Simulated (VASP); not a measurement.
# Ge3Te2O (P1) in VASP: single point with PBE

Aim: the single point of Ge3Te2O with PBE.

Everything below comes from runs of VASP 6.6.1. Logs are shortened: lines on timing, memory, paths and dates and some standing lists are left out, and cuts for length are marked.

### 1 The cell of the first run

The typed cell holds 12 atoms: a = 4.405 Å, b = 4.189 Å, c = 16.980 Å, α = 103.12°, β = 89.94°, γ = 90.01°.

### 2 Single point, PBE

Input file INCAR:

```
SYSTEM = Ge3Te2O
PREC     = Accurate       ! precision mode
ENCUT    = 520            ! plane-wave cutoff, eV
EDIFF    = 1E-6           ! SCF threshold, eV
ISMEAR   = 0              ! smearing method
SIGMA    = 0.1            ! smearing width, eV
LREAL    = .False.        ! projectors in reciprocal space
LASPH    = .True.         ! aspherical terms in the spheres
NELM     = 60             ! most SCF steps
ALGO     = Normal         ! electronic algorithm
ISIF     = 2              ! what is computed and relaxed
LWAVE    = .False.        ! write WAVECAR
LCHARG   = .False.        ! write CHGCAR
GGA      = PE             ! functional
NBANDS   = 72             ! bands
```

Input file KPOINTS:

```
regular mesh
0
Gamma
  4 4 1
  0 0 0
```

Input file POSCAR:

```
Ge3Te2O
1.0
    4.4045148898     -0.0004404410      0.0020757584
   -0.0000685121      4.1649053911     -0.4486776847
    0.0110900997     -2.0595875733     16.8548496457
Ge Te O
6 4 2
Direct
   -0.1663406067      0.5953284176      0.6040646106
   -0.1729681441      0.2580902035      0.2363896998
    0.2004745257      0.5274076542      0.9445268528
    0.7002692233     -0.0290921608      0.0554251419
    0.3356834964     -0.0937735273      0.3961486423
    0.3238293909      0.2428229615      0.7637065204
   -0.0956961880      0.4161620672      0.4072863603
   -0.0999925538      0.7550396432      0.7763453681
    0.4024886496      0.0845077829      0.5924734566
    0.4032973376     -0.2544293540      0.2237388510
    0.8344211657      0.5575512347     -0.0023086857
    0.3345337034     -0.0596149227      0.0022031818
```

Potentials or basis: VASP PAW PBE potentials, release 64 (Ge_d, Te, O).

Run with:

```console
$ cat potpaw_PBE.64/Ge_d/POTCAR potpaw_PBE.64/Te/POTCAR potpaw_PBE.64/O/POTCAR > POTCAR
$ mpirun -np 1 vasp_std > vasp.out
```

OUTCAR:

```text
SYSTEM = Ge3Te2O
   PREC = Accurate
   ENCUT = 520
   EDIFF = 1E-6
   ISMEAR = 0
   LREAL = .False.
   LASPH = .True.
   NELM = 60
   ISIF = 2
   GGA = PE

 ion  position               nearest neighbor table
   1  0.834  0.595  0.604-   9 2.83   9 2.83   8 2.86   7 3.27   9 3.27   9 3.27
   2  0.827  0.258  0.236-  10 2.81  10 2.82   7 2.85  10 3.29  10 3.30
   3  0.200  0.527  0.945-  11 1.84  12 1.88
   4  0.700  0.971  0.055-  12 1.84  11 1.88
   5  0.336  0.906  0.396-   7 2.83   7 2.83  10 2.87   9 3.26   7 3.27   7 3.27
   6  0.324  0.243  0.764-   8 2.81   8 2.82   9 2.85   8 3.30   8 3.30
   7  0.904  0.416  0.407-   5 2.83   5 2.83   2 2.85   1 3.27   5 3.27   5 3.27
   8  0.900  0.755  0.776-   6 2.81   6 2.82   1 2.86   6 3.30   6 3.30
   9  0.402  0.085  0.592-   1 2.83   1 2.83   6 2.85   5 3.26   1 3.27   1 3.27
  10  0.403  0.746  0.224-   2 2.81   2 2.82   5 2.87   2 3.29   2 3.30
  11  0.834  0.558  0.998-   3 1.84   4 1.88
  12  0.335  0.940  0.002-   4 1.84   3 1.88

  LATTYP: Found a triclinic cell.
 ALAT       =    16.9802232182
 B/A-ratio  =     0.2466989532
 C/A-ratio  =     0.2593909011
 COS(alpha) =     0.0001662556
 COS(beta)  =     0.0011330475
 COS(gamma) =     0.2269131898

  Lattice vectors:

 A1 = (   0.0110900997,  -2.0595875733,  16.8548496457)
 A2 = (   0.0000685121,  -4.1649053911,   0.4486776847)
 A3 = (   4.4045148898,  -0.0004404410,   0.0020757584)

Analysis of symmetry for initial positions (statically):
=====================================================================
 Subroutine PRICEL returns:
 Original cell was already a primitive cell.

 Routine SETGRP: Setting up the symmetry group for a
 triclinic supercell.

 Subroutine GETGRP returns: Found  1 space group operations
 (whereof  1 operations were pure point group operations)
 out of a pool of  2 trial point group operations.

The static configuration has the point symmetry C_1 .

Analysis of symmetry for dynamics (positions and initial velocities):
=====================================================================
 Subroutine PRICEL returns:
 Original cell was already a primitive cell.

 Routine SETGRP: Setting up the symmetry group for a
 triclinic supercell.

 Subroutine GETGRP returns: Found  1 space group operations
 (whereof  1 operations were pure point group operations)
 out of a pool of  2 trial point group operations.

The dynamic configuration has the point symmetry C_1 .

 Subroutine INISYM returns: Found  1 space group operations
 (whereof  1 operations are pure point group operations),
 and found     1 'primitive' translations

----------------------------------------------------------------------------------------

                                     Primitive cell

  volume of cell :     305.1216

  direct lattice vectors                    reciprocal lattice vectors
     4.404514890 -0.000440441  0.002075758     0.227039829 -0.000012523 -0.000150917
    -0.000068512  4.164905391 -0.448677685     0.000010318  0.243304327  0.029730699
     0.011090100 -2.059587573 16.854849646    -0.000027686  0.006476786  0.060121558

  length of vectors
     4.404515401  4.189003293 16.980223218     0.227039880  0.245114075  0.060469424

  position of ions in fractional coordinates (direct lattice)
     0.833659393  0.595328418  0.604064611
     0.827031856  0.258090203  0.236389700
     0.200474526  0.527407654  0.944526853
     0.700269223  0.970907839  0.055425142
     0.335683496  0.906226473  0.396148642
     0.323829391  0.242822962  0.763706520
     0.904303812  0.416162067  0.407286360
     0.900007446  0.755039643  0.776345368
     0.402488650  0.084507783  0.592473457
     0.403297338  0.745570646  0.223738851
     0.834421166  0.557551235  0.997691314
     0.334533703  0.940385077  0.002203182

  ion indices of the primitive-cell ions
   primitive index   ion index
                 1           1
                 2           2
                 3           3
                 4           4
                 5           5
                 6           6
                 7           7
                 8           8
                 9           9
                10          10
                11          11
                12          12

----------------------------------------------------------------------------------------

 KPOINTS: regular mesh

Automatic generation of k-mesh.
 Grid dimensions read from file:
 generate k-points for:    4    4    1

 Generating k-lattice:

  Cartesian coordinates                     Fractional coordinates (reciprocal lattice)
     0.056759957 -0.000003131 -0.000037729     0.250000000  0.000000000  0.000000000
     0.000002580  0.060826082  0.007432675     0.000000000  0.250000000  0.000000000
    -0.000027686  0.006476786  0.060121558     0.000000000  0.000000000  1.000000000

  Length of vectors
     0.056759970  0.061278519  0.060469424

  Shift w.r.t. Gamma in fractional coordinates (k-lattice)
     0.000000000  0.000000000  0.000000000

 Subroutine IBZKPT returns following result:
 ===========================================

 Found     10 irreducible k-points:

 Following reciprocal coordinates:
            Coordinates               Weight
  0.000000  0.000000  0.000000      1.000000
  0.250000 -0.000000  0.000000      2.000000
  0.500000 -0.000000  0.000000      1.000000
  0.000000  0.250000  0.000000      2.000000
  0.250000  0.250000 -0.000000      2.000000
  0.500000  0.250000 -0.000000      2.000000
 -0.250000  0.250000 -0.000000      2.000000
  0.000000  0.500000  0.000000      1.000000
  0.250000  0.500000 -0.000000      2.000000
  0.500000  0.500000 -0.000000      1.000000
   k-points           NKPTS =     10   k-points in BZ     NKDIM =     10   number of bands    NBANDS=     72
   number of dos      NEDOS =    301   number of ions     NIONS =     12
   total plane-waves  NPLWV = 145152
   dimension x,y,z NGX =    36 NGY =   32 NGZ =  126
   dimension x,y,z NGXF=    72 NGYF=   64 NGZF=  252
   ions per type =               6   4   2
   NGX,Y,Z   is equivalent  to a cutoff of  13.59, 12.70, 12.34 a.u.
   NGXF,Y,Z  is equivalent  to a cutoff of  27.18, 25.40, 24.67 a.u.
 SYSTEM =  Ge3Te2O
   PREC   = accura    normal or accurate (medium, high low for compatibility)
   ISTART =      0    job   : 0-new  1-cont  2-samecut
   ICHARG =      2    charge: 1-file 2-atom 10-const
   ISPIN  =      1    spin polarized calculation?
   LNONCOLLINEAR =      F non collinear calculations
   LSORBIT =      F    spin-orbit coupling
   LASPH  =      T    aspherical Exc in radial PAW
   ENCUT  =  520.0 eV  38.22 Ry    6.18 a.u.   8.19  7.79 31.57*2*pi/ulx,y,z
   NELM   =     60;   NELMIN=  2; NELMDL= -5     # of ELM steps
   EDIFF  = 0.1E-05   stopping-criterion for ELM
   LREAL  =      F    real-space projection
[... 7 lines left out ...]
   TEBEG  =    0.0;   TEEND  =   0.0 temperature during run
   PSTRESS=    0.0 pullay stress
   NELECT =     120.0000    total number of electrons
   NUPDOWN=      -1.0000    fix difference up-down
   EMIN   =  10.00;   EMAX   =-10.00  energy-range for DOS
   EFERMI =   0.00;   METHOD = LEGACY
   ISMEAR =     0;   SIGMA  =   0.10  broadening in eV -4-tet -1-fermi 0-gaus
   EFERMI_NEDOS =   21; number of points for ismear=-14 and -15
   IALGO  =     38    algorithm
   IMIX   =      4    mixing-type and parameters
     AMIX     =   0.40;   BMIX     =  1.00
     AMIX_MAG =   1.60;   BMIX_MAG =  1.00
  volume/ion in A,a.u.               =      25.43       171.59
  Fermi-wavevector in a.u.,A,eV,Ry     =   1.199437  2.266608 19.574022  1.438650
  Thomas-Fermi vector in A             =   2.335300
   LORBIT       =      0    0 simple, 1 ext, 2 COOP (PROOUT), +10 PAW based schemes
   GGA     = PE    functional components
   LHFCALC =     F    Hartree Fock is set to
   AEXX    =    0.0000 exact exchange contribution
   IVDW    =     0    specifies the selected vdW correction
   LEPSILON=     F    determine dielectric tensor
   LRPA    =     F    only Hartree local field effects (RPA)
 non-spin polarized calculation
 Gauss-broadening in eV      SIGMA  =   0.10
  energy-cutoff  :      520.00
  volume of cell :      305.12
 maximum number of plane-waves:      8246
 NGX is ok and might be reduce to    36
   NGX = 17   NGY = 15   NGZ = 63

 number of electron     119.9999997 magnetization

 Free energy of the ion-electron system (eV)
  ---------------------------------------------------
  ext. energy  EPLUGINS =         0.00000000
  ---------------------------------------------------
  free energy    TOTEN  =       -54.25975773 eV

  energy without entropy =      -54.25975773  energy(sigma->0) =      -54.25975773

 E-fermi :   4.7802     XC(G=0):  -9.3529

 val. band max:        4.3433900482   @ k =   0.5000  -0.0000   0.0000
 cond. band min:       5.4976526078   @ k =   0.0000   0.5000   0.0000
 fundamental gap:      1.1542625595
 Fermi energy:         4.7802136484

 k-point     1 :       0.0000    0.0000    0.0000
  band No.  band energies     occupation
      1     -20.2038      2.00000
      2     -20.1935      2.00000
      3     -20.1324      2.00000
      4     -20.0916      2.00000
      5     -20.0905      2.00000
      6     -20.0900      2.00000
[... 64 lines left out ...]
     71       8.5119      0.00000
     72       9.0907      0.00000

 k-point     2 :       0.2500   -0.0000    0.0000
  band No.  band energies     occupation
      1     -20.2023      2.00000
      2     -20.1943      2.00000
      3     -20.1150      2.00000
      4     -20.0912      2.00000
      5     -20.0903      2.00000
      6     -20.0895      2.00000
[... 64 lines left out ...]
     71       7.6529      0.00000
     72       7.9880      0.00000

 k-point     3 :       0.5000   -0.0000    0.0000
  band No.  band energies     occupation
      1     -20.2000      2.00000
      2     -20.1961      2.00000
      3     -20.0926      2.00000
      4     -20.0907      2.00000
      5     -20.0900      2.00000
      6     -20.0865      2.00000
[... 514 lines left out ...]
     71       8.6181      0.00000
     72       8.6305      0.00000

 k-point    10 :       0.5000    0.5000   -0.0000
  band No.  band energies     occupation
      1     -20.2041      2.00000
      2     -20.2002      2.00000
      3     -20.0906      2.00000
      4     -20.0889      2.00000
      5     -20.0882      2.00000
      6     -20.0844      2.00000
[... 64 lines left out ...]
     71       9.7451      0.00000
     72       9.7584      0.00000

------------------------ aborting loop because EDIFF is reached ----------------------------------------

  FORCE on cell =-STRESS in cart. coord.  units (eV):
  Direction    XX          YY          ZZ          XY          YZ          ZX
  --------------------------------------------------------------------------------------
  -------------------------------------------------------------------------------------
  Total        0.3284009      0.2928635      0.0094222      0.0032796     -0.1461050     -0.0176310
  in kB        1.7244154      1.5378104      0.0494756      0.0172210     -0.7671896     -0.0925796
  external PRESSURE =       1.1039005 kB  Pullay stress =       0.0000000 kB

 VOLUME and BASIS-vectors are now :
 -----------------------------------------------------------------------------
  energy-cutoff  :      520.00
  volume of cell :      305.12
      direct lattice vectors                 reciprocal lattice vectors
     4.404514890 -0.000440441  0.002075758     0.227039829 -0.000012523 -0.000150917
    -0.000068512  4.164905391 -0.448677685     0.000010318  0.243304327  0.029730699
     0.011090100 -2.059587573 16.854849646    -0.000027686  0.006476786  0.060121558

 POSITION                                       TOTAL-FORCE (eV/Angst)
 -----------------------------------------------------------------------------------
      3.67852      1.23500      9.91604         0.005192     -0.002363     -0.017064
      3.64528      0.58769      3.87023         0.009717     -0.001146     -0.009440
      0.89343      0.25118     15.68364         0.016446     -0.040957     -0.040595
      3.08489      3.92928      0.50001         0.015346      0.041290      0.041459
      1.48285      2.95830      6.27112         0.001942     -0.000441      0.008903
      1.43476     -0.56173     12.76388         0.009674     -0.000174      0.000283
      3.98751      0.89404      6.67990        -0.005220      0.003158      0.018544
      3.97265      1.54532     12.74828        -0.008107      0.001304      0.008878
      1.77933     -0.86846      9.94897        -0.004015     -0.001264     -0.003545
      1.77876      2.64424      3.43740        -0.007195     -0.000606     -0.006579
      3.68625      0.26695     16.56751        -0.016155     -0.005137      0.004336
      1.47342      3.91193     -0.38410        -0.017626      0.006336     -0.005181
 -----------------------------------------------------------------------------------
    total drift:                                0.000019     -0.000032      0.000078

  FREE ENERGIE OF THE ION-ELECTRON SYSTEM (eV)
  ---------------------------------------------------
  free  energy   TOTEN  =       -54.2597577317 eV

  energy  without entropy=      -54.2597577317  energy(sigma->0) =      -54.25975773
```

Wall time 6.2 min (1 thread of Intel Xeon 8259CL, shared host); peak memory 0.49 GiB.

Results:

* Free energy: -54.2598 eV
* Pressure: 0.1 GPa
* Largest force: 0.060 eV/Å
* Band gap on the k mesh: 1.15 eV (least direct gap 1.35 eV)

Forces on the atoms (eV/Å):
```
Ge   0.005 -0.002 -0.017
Ge   0.010 -0.001 -0.009
Ge   0.016 -0.041 -0.041
Ge   0.015  0.041  0.041
Ge   0.002  0.000  0.009
Ge   0.010  0.000  0.000
Te  -0.005  0.003  0.019
Te  -0.008  0.001  0.009
Te  -0.004 -0.001 -0.004
Te  -0.007 -0.001 -0.007
O   -0.016 -0.005  0.004
O   -0.018  0.006 -0.005
```

Caveat: spin-orbit coupling is left out, which moves the levels of the heavy elements.
